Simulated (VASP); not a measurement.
OSZICAR of a VASP run on Te2W (relaxed from the 2H-MoS2 structure, space group P6_3/mmc):

**OSZICAR**
```
       N       E                     dE             d eps       ncg     rms          rms(c)
DAV:   1     0.457782108348E+03    0.45778E+03   -0.23159E+04  2256   0.129E+03
DAV:   2    -0.119493173312E+02   -0.46973E+03   -0.45861E+03  2384   0.367E+02
DAV:   3    -0.460744212853E+02   -0.34125E+02   -0.33416E+02  2364   0.932E+01
DAV:   4    -0.474622671330E+02   -0.13878E+01   -0.13787E+01  2496   0.174E+01
DAV:   5    -0.475070115597E+02   -0.44744E-01   -0.44673E-01  2644   0.335E+00    0.294E+01
DAV:   6    -0.464494574787E+02    0.10576E+01   -0.51720E+00  2556   0.128E+01    0.130E+01
DAV:   7    -0.462403950859E+02    0.20906E+00   -0.28799E+00  2384   0.674E+00    0.626E+00
DAV:   8    -0.461104078038E+02    0.12999E+00   -0.46423E-01  2426   0.366E+00    0.271E+00
DAV:   9    -0.461067033319E+02    0.37045E-02   -0.89680E-02  2574   0.131E+00    0.113E+00
DAV:  10    -0.461054936165E+02    0.12097E-02   -0.30137E-03  2354   0.351E-01    0.681E-01
DAV:  11    -0.461050410250E+02    0.45259E-03   -0.17931E-03  2362   0.269E-01    0.250E-01
DAV:  12    -0.461050422830E+02   -0.12580E-05   -0.70834E-04  2640   0.131E-01    0.453E-02
DAV:  13    -0.461050228000E+02    0.19483E-04   -0.48075E-05  2528   0.445E-02    0.504E-02
DAV:  14    -0.461050194767E+02    0.33234E-05   -0.27424E-05  2314   0.256E-02    0.855E-03
DAV:  15    -0.461050198456E+02   -0.36891E-06   -0.31106E-06  2216   0.715E-03
   1 F= -.46105020E+02 E0= -.46105020E+02  d E =-.114069E-27  mag=    -0.0000    -0.0000    -0.0000
       N       E                     dE             ncg
       N       E                     dE             ncg
       N       E                     dE             ncg
```

Problem. Which electronic solver shows in the log?

Solution. It is blocked Davidson (ALGO = Normal, or the opening steps of other solvers). The INCAR had ALGO = Normal.

Problem. How was spin treated?

Solution. With non-collinear spinors: mag has three components.

Problem. Can the final energy be trusted as converged?

Solution. The run converged. It stopped with EDIFF = 1E-6, NELM = 100 (LDA (Ceperley-Alder, Perdew-Zunger) with spin-orbit coupling, plane waves, VASP's LDA PAW potentials (set 64)).

The structure was generated: Te2W was put into the 2H-MoS2 type (P6_3/mmc), which need not be its known phase. It was relaxed first, which changed the volume by -19 %.
